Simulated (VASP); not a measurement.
# Si (a cell with a defect) in VASP: notebook

Runs on Si (a cell with a defect). Level: PBE. Tasks: single point.

Program: VASP 6.6.1. These are calculated values, not measurements. Logs are shortened: lines on timing, memory, paths and dates and some standing lists are left out, and cuts for length are marked.

## Step 1: The cell of the first run

The cell holds a defect, 17 atoms: a = 7.679 Å, b = 7.679 Å, c = 7.679 Å, α = 60.00°, β = 60.00°, γ = 60.00°.

## Step 2: Single point, PBE

Contents of INCAR:

```
PREC = Accurate
ENCUT = 520
EDIFF = 1E-7
ISMEAR = -1
SIGMA = 0.05
LREAL = Auto
LASPH = True
NELM = 100
ALGO = Normal
ISIF = 2
LWAVE = False
LCHARG = False
GGA = PE
NBANDS = 48
```

Contents of KPOINTS:

```
Automatic mesh
0
Gamma
  2 2 2
```

Contents of POSCAR:

```
Si
1.0
    0.0000000000      5.4300000000      5.4300000000
    5.4300000000      0.0000000000      5.4300000000
    5.4300000000      5.4300000000      0.0000000000
Si
17
Direct
    0.0070872928      0.0024246777     -0.0121825046
    0.1321000921      0.1096511050      0.1267234807
    0.0171544199     -0.0344726519      0.5005501842
    0.1377872928      0.1230837937      0.6158845304
   -0.0220164825      0.4773802026      0.0670597606
    0.1321279926      0.6312928177      0.1267276243
    0.0171529466      0.5165798343      0.5005319521
    0.1047925414      0.6044240331      0.6862614180
    0.5032172192      0.0024923573     -0.0122317680
    0.6356121547      0.1348064457      0.0945031308
    0.5109465930      0.0105515654      0.4677968692
    0.6235873849      0.1231582873      0.6158017495
    0.5032235727      0.5062427256     -0.0122110497
    0.6103407919      0.6314089319      0.1265794659
    0.4660085635      0.5166868324      0.5004282689
    0.6236280847      0.6372240331      0.6157857274
    0.8358622468      0.3355576427      0.4929239411
```

Potentials or basis: VASP PAW PBE potentials, release 64 (Si).

On the command line:

```bash
$ cat potpaw_PBE.64/Si/POTCAR > POTCAR
$ mpirun -np 1 vasp_std > vasp.out
```

OUTCAR:

```text
PREC = Accurate
   ENCUT = 520
   EDIFF = 1E-7
   ISMEAR = -1
   LREAL = Auto
   LASPH = True
   NELM = 100
   ISIF = 2
   GGA = PE

 ion  position               nearest neighbor table
   1  0.007  0.002  0.988-   6 2.33   2 2.33  10 2.33   4 2.33
   2  0.132  0.110  0.127-   9 2.33   1 2.33   5 2.34   3 2.35
   3  0.017  0.966  0.501-   8 2.31   2 2.35  17 2.44   4 2.47  12 2.47
   4  0.138  0.123  0.616-   1 2.33  11 2.35  17 2.41   7 2.47   3 2.47
   5  0.978  0.477  0.067-  14 2.34   6 2.34   2 2.34   8 2.39  17 2.67
   6  0.132  0.631  0.127-  13 2.33   1 2.33   5 2.34   7 2.35
   7  0.017  0.517  0.501-   8 2.31   6 2.35  17 2.44   4 2.47  16 2.47
   8  0.105  0.604  0.686-   3 2.31   7 2.31  15 2.31   5 2.39
   9  0.503  0.002  0.988-  14 2.33   2 2.33  10 2.33  12 2.33
  10  0.636  0.135  0.095-  13 2.33   9 2.33   1 2.33  11 2.34
  11  0.511  0.011  0.468-  10 2.34   4 2.35  12 2.35  16 2.35
  12  0.624  0.123  0.616-   9 2.33  11 2.35  17 2.41  15 2.47   3 2.47
  13  0.503  0.506  0.988-  14 2.33   6 2.33  10 2.33  16 2.33
  14  0.610  0.631  0.127-  13 2.33   9 2.33   5 2.34  15 2.35
  15  0.466  0.517  0.500-   8 2.31  14 2.35  17 2.44  16 2.47  12 2.47
  16  0.624  0.637  0.616-  13 2.33  11 2.35  17 2.41  15 2.47   7 2.47
  17  0.836  0.336  0.493-  16 2.41  12 2.41   4 2.41  15 2.44   7 2.44   3 2.44   5 2.67

  LATTYP: Found a face centered cubic cell.
 ALAT       =    10.8600000000

  Lattice vectors:

 A1 = (   0.0000000000,   5.4300000000,   5.4300000000)
 A2 = (   5.4300000000,   0.0000000000,   5.4300000000)
 A3 = (   5.4300000000,   5.4300000000,   0.0000000000)

Analysis of symmetry for initial positions (statically):
=====================================================================
 Subroutine PRICEL returns:
 Original cell was already a primitive cell.

 Routine SETGRP: Setting up the symmetry group for a
 face centered cubic supercell.

 Subroutine GETGRP returns: Found  1 space group operations
 (whereof  1 operations were pure point group operations)
 out of a pool of 48 trial point group operations.

The static configuration has the point symmetry C_1 .

Analysis of symmetry for dynamics (positions and initial velocities):
=====================================================================
 Subroutine PRICEL returns:
 Original cell was already a primitive cell.

 Routine SETGRP: Setting up the symmetry group for a
 face centered cubic supercell.

 Subroutine GETGRP returns: Found  1 space group operations
 (whereof  1 operations were pure point group operations)
 out of a pool of 48 trial point group operations.

The dynamic configuration has the point symmetry C_1 .

 Subroutine INISYM returns: Found  1 space group operations
 (whereof  1 operations are pure point group operations),
 and found     1 'primitive' translations

----------------------------------------------------------------------------------------

                                     Primitive cell

  volume of cell :     320.2060

  direct lattice vectors                    reciprocal lattice vectors
     0.000000000  5.430000000  5.430000000    -0.092081031  0.092081031  0.092081031
     5.430000000  0.000000000  5.430000000     0.092081031 -0.092081031  0.092081031
     5.430000000  5.430000000  0.000000000     0.092081031  0.092081031 -0.092081031

  length of vectors
     7.679179644  7.679179644  7.679179644     0.159489025  0.159489025  0.159489025

  position of ions in fractional coordinates (direct lattice)
     0.007087293  0.002424678  0.987817495
     0.132100092  0.109651105  0.126723481
     0.017154420  0.965527348  0.500550184
     0.137787293  0.123083794  0.615884530
     0.977983518  0.477380203  0.067059761
     0.132127993  0.631292818  0.126727624
[... 9 lines left out ...]
     0.623628085  0.637224033  0.615785727
     0.835862247  0.335557643  0.492923941

  ion indices of the primitive-cell ions
   primitive index   ion index
                 1           1
                 2           2
                 3           3
                 4           4
                 5           5
                 6           6
[... 9 lines left out ...]
                16          16
                17          17

----------------------------------------------------------------------------------------

 KPOINTS: Automatic mesh

Automatic generation of k-mesh.
 Grid dimensions read from file:
 generate k-points for:    2    2    2

 Generating k-lattice:

  Cartesian coordinates                     Fractional coordinates (reciprocal lattice)
    -0.046040516  0.046040516  0.046040516     0.500000000  0.000000000  0.000000000
     0.046040516 -0.046040516  0.046040516     0.000000000  0.500000000  0.000000000
     0.046040516  0.046040516 -0.046040516     0.000000000  0.000000000  0.500000000

  Length of vectors
     0.079744512  0.079744512  0.079744512

  Shift w.r.t. Gamma in fractional coordinates (k-lattice)
     0.000000000  0.000000000  0.000000000

 Subroutine IBZKPT returns following result:
 ===========================================

 Found      8 irreducible k-points:

 Following reciprocal coordinates:
            Coordinates               Weight
  0.000000  0.000000  0.000000      1.000000
  0.500000  0.000000  0.000000      1.000000
  0.000000  0.500000  0.000000      1.000000
  0.000000  0.000000  0.500000      1.000000
  0.500000  0.500000  0.500000      1.000000
  0.500000  0.500000  0.000000      1.000000
  0.000000  0.500000  0.500000      1.000000
  0.500000  0.000000  0.500000      1.000000
   k-points           NKPTS =      8   k-points in BZ     NKDIM =      8   number of bands    NBANDS=     48
   number of dos      NEDOS =    301   number of ions     NIONS =     17
   total plane-waves  NPLWV = 216000
   dimension x,y,z NGX =    60 NGY =   60 NGZ =   60
   dimension x,y,z NGXF=   120 NGYF=  120 NGZF=  120
   ions per type =              17
   NGX,Y,Z   is equivalent  to a cutoff of  12.99, 12.99, 12.99 a.u.
   NGXF,Y,Z  is equivalent  to a cutoff of  25.98, 25.98, 25.98 a.u.
 SYSTEM =  unknown system
   PREC   = accura    normal or accurate (medium, high low for compatibility)
   ISTART =      0    job   : 0-new  1-cont  2-samecut
   ICHARG =      2    charge: 1-file 2-atom 10-const
   ISPIN  =      1    spin polarized calculation?
   LNONCOLLINEAR =      F non collinear calculations
   LSORBIT =      F    spin-orbit coupling
   LASPH  =      T    aspherical Exc in radial PAW
   ENCUT  =  520.0 eV  38.22 Ry    6.18 a.u.  14.28 14.28 14.28*2*pi/ulx,y,z
   NELM   =    100;   NELMIN=  2; NELMDL= -5     # of ELM steps
   EDIFF  = 0.1E-06   stopping-criterion for ELM
   LREAL  =      T    real-space projection
   EDIFFG = 0.1E-05   stopping-criterion for IOM
   NSW    =      0    number of steps for IOM
   IBRION =     -1    ionic relax: 0-MD 1-quasi-New 2-CG
   NFREE  =      0    steps in history (QN), initial steepest desc. (CG)
   ISIF   =      2    stress and relaxation
   ISYM   =      2    0-nonsym 1-usesym 2-fastsym
   POTIM  = 0.5000    time-step for ionic-motion
   TEBEG  =    0.0;   TEEND  =   0.0 temperature during run
   PSTRESS=    0.0 pullay stress
   NELECT =      68.0000    total number of electrons
   NUPDOWN=      -1.0000    fix difference up-down
   EMIN   =  10.00;   EMAX   =-10.00  energy-range for DOS
   EFERMI =   0.00;   METHOD = LEGACY
   ISMEAR =    -1;   SIGMA  =   0.05  broadening in eV -4-tet -1-fermi 0-gaus
   EFERMI_NEDOS =   21; number of points for ismear=-14 and -15
   IALGO  =     38    algorithm
   IMIX   =      4    mixing-type and parameters
     AMIX     =   0.40;   BMIX     =  1.00
     AMIX_MAG =   1.60;   BMIX_MAG =  1.00
  volume/ion in A,a.u.               =      18.84       127.11
  Fermi-wavevector in a.u.,A,eV,Ry     =   0.976715  1.845724 12.979587  0.953973
  Thomas-Fermi vector in A             =   2.107356
   LORBIT       =      0    0 simple, 1 ext, 2 COOP (PROOUT), +10 PAW based schemes
   GGA     = PE    functional components
   LHFCALC =     F    Hartree Fock is set to
   AEXX    =    0.0000 exact exchange contribution
   IVDW    =     0    specifies the selected vdW correction
   LEPSILON=     F    determine dielectric tensor
   LRPA    =     F    only Hartree local field effects (RPA)
 non-spin polarized calculation
  energy-cutoff  :      520.00
  volume of cell :      320.21
 maximum number of plane-waves:      8646
 NGX is ok and might be reduce to    60
   NGX = 29   NGY = 29   NGZ = 29

 number of electron      68.0000000 magnetization

 Free energy of the ion-electron system (eV)
  ---------------------------------------------------
  ext. energy  EPLUGINS =         0.00000000
  ---------------------------------------------------
  free energy    TOTEN  =       -87.73967337 eV

  energy without entropy =      -87.68498131  energy(sigma->0) =      -87.71232734

 E-fermi :   6.7806     XC(G=0):  -9.6927

 val. band max:        6.7683872110   @ k =   0.0000   0.5000   0.5000
 cond. band min:       6.9607501805   @ k =   0.5000   0.0000   0.0000
 fundamental gap:      0.1923629695
 Fermi energy:         6.7805823437

 k-point     1 :       0.0000    0.0000    0.0000
  band No.  band energies     occupation
      1      -6.2385      2.00000
      2      -3.8804      2.00000
      3      -3.6127      2.00000
      4      -3.6122      2.00000
      5      -3.3980      2.00000
      6      -2.6860      2.00000
[... 38 lines left out ...]
     45       8.4922      0.00000
     46       8.8734      0.00000

 k-point     2 :       0.5000    0.0000    0.0000
  band No.  band energies     occupation
      1      -5.7761      2.00000
      2      -4.9935      2.00000
      3      -3.6188      2.00000
      4      -3.4111      2.00000
      5      -3.2010      2.00000
      6      -3.0087      2.00000
[... 38 lines left out ...]
     45       9.5614      0.00000
     46      10.0209      0.00000

 k-point     3 :       0.0000    0.5000    0.0000
  band No.  band energies     occupation
      1      -5.7763      2.00000
      2      -4.9933      2.00000
      3      -3.6186      2.00000
      4      -3.4114      2.00000
      5      -3.2016      2.00000
      6      -3.0085      2.00000
[... 38 lines left out ...]
     45       9.5620      0.00000
     46      10.0204      0.00000

 k-point     4 :       0.0000    0.0000    0.5000
  band No.  band energies     occupation
      1      -5.8438      2.00000
      2      -4.8744      2.00000
      3      -3.4339      2.00000
      4      -3.3826      2.00000
      5      -3.3821      2.00000
      6      -3.0099      2.00000
[... 38 lines left out ...]
     45       9.8298      0.00000
     46      10.0365      0.00000

 k-point     5 :       0.5000    0.5000    0.5000
  band No.  band energies     occupation
      1      -5.7762      2.00000
      2      -4.9934      2.00000
      3      -3.6187      2.00000
      4      -3.4111      2.00000
      5      -3.2013      2.00000
      6      -3.0087      2.00000
[... 38 lines left out ...]
     45       9.5618      0.00000
     46      10.0201      0.00000

 k-point     6 :       0.5000    0.5000    0.0000
  band No.  band energies     occupation
      1      -5.6468      2.00000
      2      -4.7098      2.00000
      3      -4.0523      2.00000
      4      -3.8622      2.00000
      5      -3.7972      2.00000
      6      -3.6338      2.00000
[... 38 lines left out ...]
     45      10.2781      0.00000
     46      10.4401      0.00000

 k-point     7 :       0.0000    0.5000    0.5000
  band No.  band energies     occupation
      1      -5.6469      2.00000
      2      -4.7096      2.00000
      3      -4.0523      2.00000
      4      -3.8624      2.00000
      5      -3.7973      2.00000
      6      -3.6338      2.00000
[... 38 lines left out ...]
     45      10.2777      0.00000
     46      10.4400      0.00000

 k-point     8 :       0.5000    0.0000    0.5000
  band No.  band energies     occupation
      1      -5.6467      2.00000
      2      -4.7103      2.00000
      3      -4.0523      2.00000
      4      -3.8622      2.00000
      5      -3.7972      2.00000
      6      -3.6336      2.00000
[... 38 lines left out ...]
     45      10.2775      0.00000
     46      10.4402      0.00000
 [bands above 46 left out]

------------------------ aborting loop because EDIFF is reached ----------------------------------------

  FORCE on cell =-STRESS in cart. coord.  units (eV):
  Direction    XX          YY          ZZ          XY          YZ          ZX
  --------------------------------------------------------------------------------------
  -------------------------------------------------------------------------------------
  Total        9.0725793      9.0677385      9.0713341     -1.0177617      1.0147904      1.0145432
  in kB       45.3954026     45.3711814     45.3891718     -5.0924551      5.0775877      5.0763512
  external PRESSURE =      45.3852519 kB  Pullay stress =       0.0000000 kB

 VOLUME and BASIS-vectors are now :
 -----------------------------------------------------------------------------
  energy-cutoff  :      520.00
  volume of cell :      320.21
      direct lattice vectors                 reciprocal lattice vectors
     0.000000000  5.430000000  5.430000000    -0.092081031  0.092081031  0.092081031
     5.430000000  0.000000000  5.430000000     0.092081031 -0.092081031  0.092081031
     5.430000000  5.430000000  0.000000000     0.092081031  0.092081031 -0.092081031

 POSITION                                       TOTAL-FORCE (eV/Angst)
 -----------------------------------------------------------------------------------
      5.37701      5.40233      0.05165        -0.002065     -0.008044      0.003231
      1.28351      1.40541      1.31271        -0.004536      0.003552     -0.007607
      7.96080      2.81114      5.33596        -0.007509      0.005040     -0.003673
      4.01260      4.09244      1.41653         0.004080     -0.025555     -0.005968
      2.95631      5.67459      7.90263         0.026755      0.029138     -0.026558
      4.11605      1.40559      4.14537         0.007560      0.002352      0.004529
[... 9 lines left out ...]
      6.80384      6.73002      6.84643        -0.010933      0.004224     -0.003171
      4.49866      7.21531      6.36081        -0.039964     -0.026205      0.031506
 -----------------------------------------------------------------------------------
    total drift:                               -0.000712     -0.003847      0.005301

  FREE ENERGIE OF THE ION-ELECTRON SYSTEM (eV)
  ---------------------------------------------------
  free  energy   TOTEN  =       -87.7396733741 eV

  energy  without entropy=      -87.6849813133  energy(sigma->0) =      -87.71232734
```

Wall time 7.5 min (1 thread of Intel Xeon Platinum 8488C (Sapphire Rapids), shared host); peak memory 0.45 GiB.

Results:

```yaml
Free_energy: -87.7397 eV
Pressure: 4.5 GPa
Largest_force: 0.057 eV/Å
Band_gap_on_the_k_mesh: zero (band 34 reaches 6.77 eV, above the bottom of band 35 at 6.74 eV)
```

Forces on the atoms (eV/Å):
```
Si  -0.002 -0.008  0.003
Si  -0.005  0.004 -0.008
Si  -0.008  0.005 -0.004
Si   0.004 -0.026 -0.006
Si   0.027  0.029 -0.027
Si   0.008  0.002  0.005
Si   0.008  0.012  0.013
Si   0.013  0.021 -0.019
Si  -0.004 -0.008  0.010
Si   0.005  0.004 -0.004
Si  -0.003  0.006 -0.001
Si   0.003  0.006  0.019
Si  -0.011 -0.009  0.007
Si   0.009 -0.002 -0.008
Si   0.008 -0.015 -0.009
Si  -0.011  0.004 -0.003
Si  -0.040 -0.026  0.032
```

Stress tensor (GPa, compression positive):
```
 4.54 -0.51  0.51
-0.51  4.54  0.51
 0.51  0.51  4.54
```

Caveat: the k points lie up to 0.50 Å⁻¹ apart.

## Step 3: Single point, PBE

Contents of INCAR:

```
ALGO = Normal
EDIFF = 1E-6
ENCUT = 520
GGA = PE
ISIF = 2
ISMEAR = -1
LASPH = True
LCHARG = False
LREAL = Auto
LWAVE = False
NBANDS = 48
NELM = 60
PREC = Accurate
SIGMA = 0.05
```

Contents of KPOINTS:

```
k-points
0
Gamma
  2 2 2
```

Contents of POSCAR:

```
Si
1.0
    0.0000000000      5.4300000000      5.4300000000
    5.4300000000      0.0000000000      5.4300000000
    5.4300000000      5.4300000000      0.0000000000
Si
17
Direct
    0.0057188766      0.0007391344     -0.0074100368
    0.1296209024      0.1150244015      0.1263142726
    0.0078161142     -0.0200264273      0.5047603131
    0.1363802026      0.1213719153      0.6207426335
   -0.0109565378      0.4884828729      0.0338182320
    0.1296618785      0.6288316759      0.1263060773
    0.0078569061      0.5073095764      0.5047425414
    0.1124242173      0.6123105893      0.6629129834
    0.5015048803      0.0008639963     -0.0074726519
    0.6320480663      0.1311624309      0.1053458564
    0.5072916206      0.0068558932      0.4788332413
    0.6218011971      0.1214888582      0.6206667587
    0.5015331492      0.5048152855     -0.0074546961
    0.6156409761      0.6289919890      0.1261245856
    0.4803011971      0.5074844383      0.5045463168
    0.6218250460      0.6358519337      0.6206734807
    0.8582348987      0.3580862799      0.4255188766
```

Potentials or basis: VASP PAW PBE potentials, release 64 (Si).

On the command line:

```bash
$ cat potpaw_PBE.64/Si/POTCAR > POTCAR
$ mpirun -np 1 vasp_std > vasp.out
```

It took 7 min on 1 thread of Intel Xeon Platinum 8488C (Sapphire Rapids), shared host; peak memory 0.46 GiB.

It converged, with:

```yaml
Free_energy: -87.9087 eV
Pressure: 5.1 GPa
Largest_force: 0.307 eV/Å
Band_gap_on_the_k_mesh: zero (band 34 reaches 6.90 eV, above the bottom of band 35 at 6.76 eV)
```

Forces in eV/Å, atoms in the order of the input:
```
Si   0.022  0.022 -0.021
Si   0.033 -0.001 -0.001
Si   0.096 -0.013  0.014
Si   0.021  0.021 -0.022
Si  -0.080 -0.079  0.080
Si   0.001 -0.001 -0.033
Si  -0.011 -0.010 -0.095
Si  -0.060 -0.048  0.056
Si   0.020  0.019 -0.020
Si   0.040  0.038 -0.040
Si   0.036  0.042 -0.038
Si   0.019  0.021 -0.025
Si   0.019  0.018 -0.019
Si   0.001  0.033  0.000
Si  -0.004  0.090  0.004
Si   0.027  0.021 -0.019
Si  -0.180 -0.173  0.179
```

Stress tensor (GPa, compression positive):
```
 5.06 -0.18  0.18
-0.18  5.05  0.18
 0.18  0.18  5.06
```

Levels at points of the mesh, in eV from the Fermi level:
```csv
k point,band 32,band 33,band 34,band 35,band 36,band 37
"(0.00, 0.00, 0.00)",-0.77,-0.77,-0.44,-0.11,-0.11,0.11
"(0.50, 0.00, 0.00)",-1.41,-1.22,-0.22,0.31,0.77,0.84
"(0.00, 0.50, 0.00)",-1.41,-1.22,-0.22,0.31,0.77,0.84
"(0.00, 0.00, 0.50)",-1.37,-1.37,-0.33,0.45,0.45,1.06
"(0.50, 0.50, 0.50)",-1.41,-1.22,-0.22,0.31,0.77,0.84
"(0.50, 0.50, 0.00)",-1.83,-0.92,0.03,0.59,1.11,1.21
"(0.00, 0.50, 0.50)",-1.83,-0.92,0.03,0.59,1.11,1.21
"(0.50, 0.00, 0.50)",-1.83,-0.91,0.03,0.59,1.11,1.21
```

Caveat: the k points lie up to 0.50 Å⁻¹ apart.

(Part 1 of 2 ends here.)
